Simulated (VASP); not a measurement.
Gap of Si–Ge alloys in 8-atom cells, x being the share of Ge; each cell is relaxed with PBE and its gap taken from mBJ (TB09)+SOC in VASP (PAW), on the k-mesh of the cell's folded zone, which can miss an indirect minimum and then reads high; PBE's lattice is too wide, which lowers direct gaps. One ordered arrangement stands for each x, so ordering effects are part of the numbers.

| x | gap (eV) |
|---|---|
| 0 | 1.315 |
| 0.125 | 1.087 |
| 0.25 | 1.049 |
| 0.375 | 1.004 |
| 0.625 | 0.788 |
| 0.75 | 0.686 |
| 0.875 | 0.597 |
| 1 | 0.236 |

Question: Fit E(x) = (1 − x)E(0) + xE(1) − b x(1 − x) and predict the gap at x = 0.5.

Answer: Least squares over the inner rows gives b = -0.52 eV, and so 0.775 − -0.52 × 0.2500 = 0.90 eV. The run gave 0.87 eV, -0.03 eV from the curve. The negative b isn't the real alloy's bowing: PBE's wide lattice pulls the direct gap of pure Ge below its indirect one, and this low end drags the straight line down. One parabola fits the rows near both ends poorly, so the close match at the middle is partly luck.

Runs of the series that failed, ran out of time, didn't relax or are held back are left out.
